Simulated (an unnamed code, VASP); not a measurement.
# Cu (dimer Cu chain): VASP beside the unnamed code

Aim: how closely do two programs agree when they are given the same cell, functional and k mesh? Of the first pair: The structure shown is the start of the unnamed-code relaxation below; VASP solves that cell, so the two are compared at the walk's first step.

Calculated with the unnamed code; plane waves, with VASP 6.6.1 beside it; r2SCAN.

## (1) Starting point

The cell holds 2 atoms: 2 Cu. Its edges and angles: a = 7.500 Å, b = 7.500 Å, c = 5.016 Å, α = 90.0°, β = 90.0°, γ = 90.0°. Vacuum lies along a and b. The structure's axis is c.

## (2) the unnamed code: relaxation, r2SCAN

The unnamed code runs on its default PAW (the set named soft_2) files.

The two programs are compared at the cell with which this relaxation starts, whose forces are those of its first step.

File input.yaml:

```yaml
crystal:
  lattice:
    - [7.5, 0.0, 0.0]
    - [0.0, 7.5, 0.0]
    - [0.0, 0.0, 5.016]
  atoms:
    - { symbol: Cu, position: [0.5, 0.5, 0.0], spin: 0.5 }
    - { symbol: Cu, position: [0.5, 0.5, 0.45], spin: 0.5 }
magnetization:
  spin_polarized: true
kpoints:
  mp_grid: { grid: [1, 1, 16] }
scf:
  occupations: { method: fermi_dirac, width: 0.05 }
hamiltonian:
  xc: r2scan
relax:
  cell: { fix: [a, b, alpha, beta, gamma] }
  max_steps: 60
```

Launch:

```
dft run input.yaml --threads 4 --pin off --max-ram 8192MiB --backend cpu --events-out ev --progress --plain --runs-dir out
```

Numbers of over 12 decimals in the logs are rounded to 6 here.

Output:

```text
Engine: dft, aarch64-unknown-linux-gnu
Pseudopotentials: kind: paw
Pseudopotential: Cu, paw, valence charge 19, recommended cutoff 500 eV (meta_gga), Cu.paw
Functional definition: r2SCAN
  parameter k0 = 0.174
  parameter k1 = 0.065
  parameter a1 = 4.9479
  exchange = r2scan_x(k0 = k0, k1 = k1, a1 = a1)
  correlation = r2scan_c
Crystal: 2 atoms, lattice volume = 282.150 Å³
Basis set: ecut = 500 eV, 7187 PW (Γ), exchange–correlation on 240×240×160 points (64 copies of the dense FFT grid, shifted against one another)
Bands: 24, of which v1, the nominal top of the filled ones, is band 19 counted from 1 (18 counted from 0)
Symmetry: 16 space group operations
Space group: P4/mmm (ITA 123), of the structure as read, at distance tolerance 6.6e-5 Å
Magnetic group: BNS 123.339 (UNI 999), of the structure as read, at distance tolerance 6.6e-5 Å
k-points: 9 of 16
Non-local potential: Cu, projectors of the file, l = 0: 3, l = 1: 2, l = 2: 3, l = 3: 1
PAW form: soft (Blöchl's): semilocal exchange-correlation on the pseudo side does not see the compensation charge
PAW frozen core: Cu, regenerated for the run's functional (the file was generated under x = pbe(κ = 0.804, μ = 0.219515), c = pbe(β = 0.066725))
PAW one-centre angular grid: Cu, 590 points (default); XC on 160 Gauss nodes
Initial density: superposition of atomic densities (neutral atoms: chi_scale 0, normalization atom)
Starting moments: Σ|m| = 1 μB on 2 of 2 sites
Initial wavefunctions: pseudopotential atomic-orbital guess
Functional: x = r2scan, c = r2scan; τ floored in thin density (d = 2e-4 eV/Å³)
iter 1 solved again at ethr=1.14e-3 eV; its pass at ethr=3.10e-3 eV (dr2=4.34e-1 eV) is discarded
SCF iter   1: F=—  HF=-13257.399676 eV  |F-HF|=—  |Δ(HF+E_count)|=         —  Δρ=2.00e-2 (↑2.00e-2 ↓1.06e-2)  dr2=4.52e-1  dr2_τ=5.30e-3  dr2_m=5.53e-1  M=0.254 μB ∫|m|=0.295 μB  β_m=0.30  ethr=1.14e-3  ⟨swp⟩=1.0  Hψ=2533  notcnv=0
preconditioner: auto → LDOS  [metal: Δε(μ)=0.016 eV  Ē_g=5.115 eV  σ=0.050 eV  W_gap=0.08  n_scr=38 (ndim 8)  ℏωp=10.4 eV  f_vac=0.743  D(μ)=3.81/eV (n_scr^D=18)]
spin=Collinear: LDOS preconditioning applied to the charge; magnetization (m = ρ↑ − ρ↓) channel mixes plain (no charge-response kernel on spin).
SCF iter   2: F=—  HF=-13257.392197 eV  |F-HF|=—  |Δ(HF+E_count)|=   7.48e-3  Δρ=1.36e-2 (↑1.36e-2 ↓1.03e-2)  dr2=7.05e-2  dr2_τ=3.56e-3  dr2_m=3.58e-1  M=0.192 μB ∫|m|=0.232 μB  β_m=0.30  ethr=1.14e-3  ⟨swp⟩=2.2  Hψ=702  notcnv=0  κ⁻¹=1.0e0(r=1)
preconditioner: auto → Resta (q_TF=auto, 1.953 Å⁻¹)  ε∞=5.0  [insulator: Δε(μ)=0.114 eV  Ē_g=5.179 eV  σ=0.050 eV  W_gap=0.51  n_scr=38 (ndim 8)  ℏωp=10.4 eV  f_vac=0.747  D(μ)=2.94/eV (n_scr^D=10)  ε∞_Penn≈5.0  vacuum switching on, ρ_ref=1.9e-3 e/Å³]
spin=Collinear: Resta preconditioning applied to the charge; magnetization (m = ρ↑ − ρ↓) channel mixes plain (no charge-response kernel on spin).
SCF iter   3: F=—  HF=-13257.429283 eV  |F-HF|=—  |Δ(HF+E_count)|=   3.71e-2  Δρ=9.86e-3 (↑9.86e-3 ↓8.43e-3)  dr2=1.25e-2  dr2_τ=1.59e-3  dr2_m=2.13e-1  M=0.154 μB ∫|m|=0.198 μB  β_m=0.30  ethr=1.86e-4  ⟨swp⟩=2.7  Hψ=719  notcnv=0  κ⁻¹=6.1e-3(r=2)
SCF iter   4: F=—  HF=-13257.452225 eV  |F-HF|=—  |Δ(HF+E_count)|=   2.29e-2  Δρ=7.43e-3 (↑7.02e-3 ↓7.43e-3)  dr2=2.08e-3  dr2_τ=8.68e-4  dr2_m=1.34e-1  M=0.116 μB ∫|m|=0.161 μB  β_m=0.30  ethr=3.28e-5  ⟨swp⟩=2.0  Hψ=711  notcnv=0  κ⁻¹=5.4e-3(r=3)
SCF iter   5: F=—  HF=-13257.468047 eV  |F-HF|=—  |Δ(HF+E_count)|=   1.58e-2  Δρ=5.86e-3 (↑5.18e-3 ↓5.86e-3)  dr2=1.80e-3  dr2_τ=4.89e-4  dr2_m=7.86e-2  M=0.099 μB ∫|m|=0.140 μB  β_m=0.30  ethr=5.47e-6  ⟨swp⟩=2.0  Hψ=720  notcnv=0  κ⁻¹=1.8e-4(r=4)
SCF iter   6: F=—  HF=-13257.474476 eV  |F-HF|=—  |Δ(HF+E_count)|=   6.43e-3  Δρ=4.99e-3 (↑3.93e-3 ↓4.99e-3)  dr2=3.81e-3  dr2_τ=3.16e-4  dr2_m=5.13e-2  M=0.073 μB ∫|m|=0.114 μB  β_m=0.30  ethr=4.73e-6  ⟨swp⟩=2.0  Hψ=728  notcnv=0  κ⁻¹=3.3e-5(r=5)
SCF iter   7: F=—  HF=-13257.477876 eV  |F-HF|=—  |Δ(HF+E_count)|=   3.40e-3  Δρ=3.69e-3 (↑3.08e-3 ↓3.69e-3)  dr2=1.19e-3  dr2_τ=1.84e-4  dr2_m=2.96e-2  M=0.065 μB ∫|m|=0.102 μB  β_m=0.43  ethr=4.73e-6  ⟨swp⟩=2.0  Hψ=763  notcnv=0  defer=3
Mixer restart at iter 7: flushing history
spin-set hold released at iteration 7 (site moments contracting): the magnetisation degrees of freedom join the quasi-Newton model from the next iteration; the mixer history was flushed
SCF iter   8: F=—  HF=-13257.479923 eV  |F-HF|=—  |Δ(HF+E_count)|=   2.05e-3  Δρ=2.15e-3 (↑2.15e-3 ↓2.13e-3)  dr2=1.66e-4  dr2_τ=7.72e-5  dr2_m=1.18e-2  M=0.060 μB ∫|m|=0.094 μB  β_m=1.20  ethr=3.14e-6  ⟨swp⟩=2.5  Hψ=852  notcnv=0  defer=4  κ⁻¹=1.0e0(r=1)
[...]
the starting moments were not kept: the SCF closed with an absolute magnetisation of 9.7e-2 μB, where they sum to 1 μB in size (2 sites). That is at most 0.1 of that sum.
SCF 6 converged in 15 iterations: F = -13257.812700 eV  dr2 = 3.14e-11
[...]
spin=Collinear: Resta preconditioning applied to the charge; magnetization (m = ρ↑ − ρ↓) channel mixes plain (no charge-response kernel on spin).
SCF iter   2: F=—  HF=-13257.811623 eV  |F-HF|=—  |Δ(HF+E_count)|=   6.90e-5  Δρ=3.94e-5 (↑3.94e-5 ↓3.36e-5)  dr2=5.68e-6  dr2_τ=2.25e-7  dr2_m=2.86e-8  M=-0.082 μB ∫|m|=0.097 μB  β_m=1.20  ethr=6.98e-9  ⟨swp⟩=2.0  Hψ=718  notcnv=0  κ⁻¹=1.0e0(r=1)
SCF iter   3: F=—  HF=-13257.811623 eV  |F-HF|=—  |Δ(HF+E_count)|=   2.71e-8  Δρ=3.91e-5 (↑3.91e-5 ↓3.34e-5)  dr2=5.61e-6  dr2_τ=2.24e-7  dr2_m=2.75e-8  M=-0.082 μB ∫|m|=0.097 μB  β_m=1.20  ethr=6.98e-9  ⟨swp⟩=1.0  Hψ=432  notcnv=0  κ⁻¹=6.9e-5(r=2)
SCF iter   4: F=—  HF=-13257.811593 eV  |F-HF|=—  |Δ(HF+E_count)|=   3.03e-5  Δρ=1.93e-5 (↑1.93e-5 ↓1.20e-5)  dr2=1.14e-6  dr2_τ=3.42e-8  dr2_m=3.92e-8  M=-0.082 μB ∫|m|=0.098 μB  β_m=1.20  ethr=6.98e-9  ⟨swp⟩=2.0  Hψ=695  notcnv=0  κ⁻¹=8.6e-6(r=3)
SCF iter   5: F=—  HF=-13257.811625 eV  |F-HF|=—  |Δ(HF+E_count)|=   3.22e-5  Δρ=1.72e-6 (↑1.72e-6 ↓1.54e-6)  dr2=1.38e-8  dr2_τ=1.81e-9  dr2_m=7.10e-11  M=-0.082 μB ∫|m|=0.097 μB  β_m=1.20  ethr=3.00e-9  ⟨swp⟩=2.0  Hψ=695  notcnv=0  κ⁻¹=3.7e-7(r=4)
SCF iter   6: F=—  HF=-13257.811627 eV  |F-HF|=—  |Δ(HF+E_count)|=   1.87e-6  Δρ=3.03e-6 (↑3.03e-6 ↓2.27e-6)  dr2=4.43e-8  dr2_τ=2.49e-10  dr2_m=3.93e-10  M=-0.082 μB ∫|m|=0.097 μB  β_m=1.20  ethr=3.63e-11  ⟨swp⟩=2.1  Hψ=656  notcnv=0  κ⁻¹=3.7e-7(r=5)
SCF iter   7: F=—  HF=-13257.811627 eV  |F-HF|=—  |Δ(HF+E_count)|=   1.51e-8  Δρ=1.88e-6 (↑1.88e-6 ↓1.38e-6)  dr2=1.60e-8  dr2_τ=3.21e-10  dr2_m=2.25e-10  M=-0.082 μB ∫|m|=0.097 μB  β_m=1.20  ethr=3.63e-11  ⟨swp⟩=2.0  Hψ=452  notcnv=0  κ⁻¹=3.6e-7(r=6)
SCF iter   8: F=—  HF=-13257.811627 eV  |F-HF|=—  |Δ(HF+E_count)|=   1.04e-7  Δρ=9.62e-8 (↑9.62e-8 ↓8.49e-8)  dr2=6.94e-11  dr2_τ=2.15e-11  dr2_m=1.07e-12  M=-0.082 μB ∫|m|=0.097 μB  β_m=1.20  ethr=3.63e-11  ⟨swp⟩=2.0  Hψ=641  notcnv=0  κ⁻¹=1.7e-7(r=7)
SCF iter   9: F=—  HF=-13257.811627 eV  |F-HF|=—  |Δ(HF+E_count)|=   1.37e-8  Δρ=1.17e-7 (↑1.17e-7 ↓1.03e-7)  dr2=3.39e-11  dr2_τ=7.30e-12  dr2_m=2.77e-13  M=-0.082 μB ∫|m|=0.097 μB  β_m=1.20  ethr=1.00e-12  ⟨swp⟩=5.0  Hψ=1729  notcnv=0  κ⁻¹=1.0e-7(r=8)
SCF iter  10: F=-13257.811627 eV  HF=-13257.811627 eV  |F-HF|=4.53e-10  |Δ(HF+E_count)|=   5.82e-9  Δρ=7.21e-8 (↑7.21e-8 ↓2.67e-8)  dr2=8.78e-12  dr2_τ=5.46e-13  dr2_m=1.98e-12  M=-0.082 μB ∫|m|=0.097 μB  ethr=1.00e-12  ⟨swp⟩=5.0  Hψ=1725  notcnv=0
the starting moments were not kept: the SCF closed with an absolute magnetisation of 9.7e-2 μB, where they sum to 1 μB in size (2 sites). That is at most 0.1 of that sum.
SCF 7 converged in 10 iterations: F = -13257.811627 eV  dr2 = 8.78e-12
relax step   7: F+E_penalty+E_count = -13257.81162702 eV  Δ(F+E_penalty+E_count) = +1.073e-3 eV  max|allowed force component| = 3.251e-4 eV/Å  Δτ_max = 0.0000 Å  P = -0.074 GPa  Ω = 253.936 Å³  fix = [a, b, alpha, beta, gamma]  reactions: a -0.101, b -0.101 GPa  stress off target by 1.84e-2 GPa on what of the cell is left free  SCF on the basis re-selected at this cell (its energy is not comparable with the rows above)  (10 SCF iters)
basis re-selected at this cell: Δ(F+E_penalty+E_count) = +1.073e-3 eV, ΔP = -0.007 GPa vs the last step (what re-selecting the basis moved, of the pressure what is left beyond the Pulay correction that the steps carried, after the strain that the cell walked since its last selection, with what the two solves' SCF thresholds leave and, on support functions, any second-order correction that the steps lacked; it is no measure of the basis error at this ecutwfc). The dense FFT grid was sized anew with the basis: this SCF ran on 60×60×36 points, the steps before it on 60×60×40, so part of this shift can come from that change (see relax.cell in the input reference). [rest of the remark cut]
SCF converged after 10 iterations
Stability not checked: this state was not tested for a lower state beside it, because the mixer in use, unlike msr1, does not test its closes by its own steps (another_mixer; see scf.mixing.algorithm and scf.lower_state_search)
Magnetization: -0.0824 μB (18.9588 up, 19.0412 down)
Absolute magnetization: 0.0971 μB (∫|ρ↑−ρ↓|, with the PAW one-centre terms)
Spin contamination: 0.0004 ħ² per cell (⟨S²⟩ above its minimum at these occupations)
Per-site moments (μB) at R_I (Å): [(-0.044583, 0.931085), (-0.044583, 0.931085)]
Free energy (F): -13257.811627 eV
Harris-Foulkes:  -13257.811627 eV  (|F-HF|=4.53e-10)
Internal energy: -13257.790215 eV  (E = F + TS)
E sigma→0 (E₀):  -13257.800921 eV
Entropy (-TS):   -0.021412 eV (-10.706 meV/atom)
Fermi energy:    -3.296868 eV
--- Per-component energies (eV) ---
  E_band       = -1450.968850
  E_kinetic    = 600.005310
  E_local      = -18567.513305  (includes V_loc(G=0)·N_el)
  E_nonlocal   = 814.778969
  E_hartree    = 8472.908479
  E_xc         = -159.247480
  E_vxc        = -238.335016  (∫ρ·V_xc dr)
  E_paw        = -3378.610402  (= ΣΔE_a)
  E_vpaw       = -1023.902201  (= ΣTr[D̂ρ^β])
  E_aug_tail   = 0.000297  (compensation charges beyond the density's cutoff)
  E_vtau       = 18.179756  (kinetic-family band-sum trace: ∫τ·v_τ [+ j·A + Jᵃ·Aᵃ] dr)
  E_ewald      = -1039.509869
  E_core_change = -0.602216  (= ΣΔE_core)
  E_smearing   = -0.021412  (= −TS)
  E_closure    = -0.000000  (closes the sum)
  Σ components = -13257.811627   (vs F -13257.811627, Δ=0.00e0)
--- Forces (eV/Å), atoms counted from 1 ---
  atom   1  Cu     0.00000000     0.00000000    -0.00032515
  atom   2  Cu     0.00000000     0.00000000     0.00032515
  max |Σ_I F_I| component: 3.53e-28 eV/Å
--- Stress (GPa, compression-positive) ---
       -0.101190       0.000000       0.000000
        0.000000      -0.101190       0.000000
        0.000000       0.000000      -0.018445
  P = ⅓ Tr σ = -0.0736 GPa (-0.736 kbar)
--- Relaxed structure (6 steps of the walk, 5 accepted, 1 SCFs on fresh bases) ---
  F+E_penalty+E_count = -13257.81162702 eV   max|allowed force component| = 3.251e-4 eV/Å   (the final SCF, on the basis selected at the relaxed cell)
  cell:  # Å, volume = 253.9357 Å³
    - [7.5, 0.0, 0.0]
    - [0.0, 7.5, 0.0]
    - [0.0, 0.0, 4.514412]
  atoms:
    - { symbol: Cu, position: [0.5, 0.5, -0.024997] }
    - { symbol: Cu, position: [0.5, 0.5, 0.474997] }
```

Run time: 84 s. Hardware: 4 threads of Arm Neoverse V2, shared host.

(Part 1 of 2 ends here.)

[Lines on the potential files, build, host, timing and source positions are cut from VASP's logs without a mark.]

[Logs are printed without paths, hosts, clocks, repeated set-up lines and the standing remarks that a program may print on its own settings, such as how far it seeks lower states.]

[Hosts, paths, dates, database ids (printed as entryN), source tags and the programs' standing remarks are cut or masked in the printed files.]

[VASP runs that did not converge can be left out without a line of their own.]
